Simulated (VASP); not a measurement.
Level of theory: PBEsol GGA, VASP's PBE PAW potentials (set 64) (plane waves; VASP 6.6.1).

Input for VASP

**INCAR**
```
ALGO = Normal
DIPOL = 0.123 0.137 0.151
EDIFF = 1E-7
ENCUT = 520
GGA = PS
ISIF = 2
ISMEAR = 0
LASPH = .True.
LCALCPOL = .True.
LCHARG = .False.
LMAXMIX = 4
LREAL = .False.
LWAVE = .False.
NELM = 100
PREC = Accurate
SIGMA = 0.01
SYSTEM = BaZnF4
```

### POSCAR
```
BaZnF4
7.5462290
  0.2790938085  -0.9602637902   0.0000000000
  0.2790938085   0.9602637902   0.0000000000
  0.0000000000   0.0000000000   0.7726724093
Ba Zn F
2 2 8
direct
  0.8535530647   0.1464469353   0.9854303191
  0.1464469353   0.8535530647   0.4854303191
  0.4119486636   0.5880513364   0.4972319487
  0.5880513364   0.4119486636   0.9972319487
  0.9233726256   0.0766273744   0.5012878366
  0.0766273744   0.9233726256   0.0012878366
  0.4911627754   0.5088372246   0.7704248976
  0.5088372246   0.4911627754   0.2704248976
  0.6889510965   0.3110489035   0.2239571215
  0.3110489035   0.6889510965   0.7239571215
  0.6798801738   0.3201198262   0.7501478764
  0.3201198262   0.6798801738   0.2501478764
```

KPOINTS:
```
K-points
0
G
 6 6 5
0 0 0
```

POTCAR, in this order: Ba_sv Zn F (PBE.64 set). Program: vasp_std.

Output of the run:

### OSZICAR
```
       N       E                     dE             d eps       ncg     rms          rms(c)
DAV:   1     0.126964050446E+04    0.12696E+04   -0.49290E+04  4680   0.187E+03
DAV:   2     0.104000577139E+03   -0.11656E+04   -0.11162E+04  5288   0.498E+02
DAV:   3    -0.567255595656E+02   -0.16073E+03   -0.15889E+03  5056   0.201E+02
DAV:   4    -0.644672957505E+02   -0.77417E+01   -0.77032E+01  5792   0.433E+01
DAV:   5    -0.646764188294E+02   -0.20912E+00   -0.20896E+00  6992   0.669E+00    0.185E+01
DAV:   6    -0.597208483065E+02    0.49556E+01   -0.19584E+01  6264   0.417E+01    0.115E+01
DAV:   7    -0.599161666850E+02   -0.19532E+00   -0.40701E+00  5272   0.970E+00    0.734E+00
DAV:   8    -0.599836680833E+02   -0.67501E-01   -0.16559E+00  7036   0.204E+01    0.241E+00
DAV:   9    -0.598845965289E+02    0.99072E-01   -0.34835E-01  6920   0.135E+01    0.841E-01
DAV:  10    -0.598820773214E+02    0.25192E-02   -0.17775E-01  6632   0.534E+00    0.224E-01
DAV:  11    -0.598849012167E+02   -0.28239E-02   -0.29376E-02  5360   0.920E-01    0.179E-01
DAV:  12    -0.598853645056E+02   -0.46329E-03   -0.35155E-03  5408   0.953E-01    0.112E-01
DAV:  13    -0.598852205201E+02    0.14399E-03   -0.21176E-03  6904   0.998E-01    0.339E-02
DAV:  14    -0.598852921269E+02   -0.71607E-04   -0.50816E-04  6564   0.230E-01    0.534E-02
DAV:  15    -0.598852503791E+02    0.41748E-04   -0.33156E-04  6696   0.115E-01    0.136E-02
DAV:  16    -0.598852496660E+02    0.71312E-06   -0.24788E-05  6560   0.460E-02    0.356E-03
DAV:  17    -0.598852498754E+02   -0.20942E-06   -0.48978E-06  6800   0.336E-02    0.265E-03
DAV:  18    -0.598852499742E+02   -0.98726E-07   -0.18006E-06  4824   0.793E-03    0.982E-04
DAV:  19    -0.598852499840E+02   -0.98389E-08   -0.15858E-07  3440   0.270E-03
   1 F= -.59885250E+02 E0= -.59885250E+02  d E =-.301303E-12
```

OUTCAR:
```
------------------------ aborting loop because EDIFF is reached ----------------------------------------
  FORCE on cell =-STRESS in cart. coord.  units (eV):
  Direction    XX          YY          ZZ          XY          YZ          ZX
  --------------------------------------------------------------------------------------
  Total        0.4257096      1.3097102      1.2411168      0.0000000      0.0000000      0.0000000
  in kB        3.8323742     11.7904314     11.1729317      0.0000000      0.0000000      0.0000000
  external PRESSURE =       8.9319124 kB  Pullay stress =       0.0000000 kB
  volume of cell :      177.97
      direct lattice vectors                 reciprocal lattice vectors
     2.106105791 -7.246370461  0.000000000     0.237404978 -0.069000060  0.000000000
     2.106105791  7.246370461  0.000000000     0.237404978  0.069000060  0.000000000
     0.000000000  0.000000000  5.830762943     0.000000000  0.000000000  0.171504143
 POSITION                                       TOTAL-FORCE (eV/Angst)
 -----------------------------------------------------------------------------------
      2.10611     -5.12395      5.74581         0.000000     -0.149085     -0.080429
      2.10611      5.12395      2.83043         0.000000      0.149085     -0.080429
      2.10611      1.27611      2.89924         0.000000      0.182488      0.059815
      2.10611     -1.27611      5.81462         0.000000     -0.182488      0.059815
      2.10611     -6.13583      2.92289         0.000000      0.106440      0.026736
      2.10611      6.13583      0.00751         0.000000     -0.106440      0.026736
      2.10611      0.12808      4.49216         0.000000      0.256016      0.082609
      2.10611     -0.12808      1.57678         0.000000     -0.256016      0.082609
      2.10611     -2.73842      1.30584         0.000000     -0.391953      0.244234
      2.10611      2.73842      4.22122         0.000000      0.391953      0.244234
      2.10611     -2.60696      4.37393         0.000000     -0.319134     -0.332965
      2.10611      2.60696      1.45855         0.000000      0.319134     -0.332965
 -----------------------------------------------------------------------------------
    total drift:                                0.000003     -0.000000     -0.001539
  FREE ENERGIE OF THE ION-ELECTRON SYSTEM (eV)
  ---------------------------------------------------
  free  energy   TOTEN  =       -59.8852499840 eV

  energy  without entropy=      -59.8852499840  energy(sigma->0) =      -59.88524998

            Ionic dipole moment: p[ion]=(    25.27327   -10.14492    -5.92626 ) |e| Angst

 Total electronic dipole moment: p[elc]=(     0.00000    -0.00000    -3.79135 ) |e| Angst
```
(Selected blocks of OUTCAR.)

OUTCAR:
```
 val. band max:       -0.2953983533   @ k =   0.0000   0.0000   0.0000

 cond. band min:       3.9567880462   @ k =   0.0000   0.0000   0.0000


 Fermi energy:        -0.2524322303

 k-point     1 :       0.0000    0.0000    0.0000
  band No.  band energies     occupation
      1     -25.2524      2.00000
      2     -25.1428      2.00000
      3     -21.9811      2.00000
      4     -21.7260      2.00000
      5     -21.4406      2.00000
      6     -21.4372      2.00000
      7     -21.4280      2.00000
      8     -21.2521      2.00000
      9     -20.9252      2.00000
     10     -20.8876      2.00000
     11     -10.3419      2.00000
     12     -10.3260      2.00000
     13     -10.3132      2.00000
     14     -10.2802      2.00000
     15     -10.2441      2.00000
     16     -10.1243      2.00000
     17      -6.1850      2.00000
     18      -5.7314      2.00000
     19      -5.0468      2.00000
     20      -4.7062      2.00000
     21      -4.6478      2.00000
     22      -4.6063      2.00000
     23      -4.2998      2.00000
     24      -4.2916      2.00000
     25      -4.2209      2.00000
     26      -4.0687      2.00000
     27      -4.0159      2.00000
     28      -3.8424      2.00000
     29      -3.7461      2.00000
     30      -3.6496      2.00000
     31      -3.1495      2.00000
     32      -2.9544      2.00000
     33      -2.8959      2.00000
     34      -2.8491      2.00000
     35      -2.8448      2.00000
     36      -2.6182      2.00000
     37      -2.5983      2.00000
     38      -2.4855      2.00000
     39      -2.4758      2.00000
     40      -2.3643      2.00000
     41      -2.2536      2.00000
     42      -2.1686      2.00000
     43      -2.1618      2.00000
     44      -2.1553      2.00000
     45      -2.1147      2.00000
     46      -1.9772      2.00000
     47      -1.9595      2.00000
     48      -1.9263      2.00000
     49      -1.3936      2.00000
     50      -0.2954      2.00000
     51       3.9568      0.00000
...
```

Unless said otherwise, spin-orbit coupling is left out, though it shifts the bands of the heavy elements here.

The structure comes from a computed database's BaZnF4 entry (Cmc2_1); how it stands against other phases isn't given here. It was relaxed first.
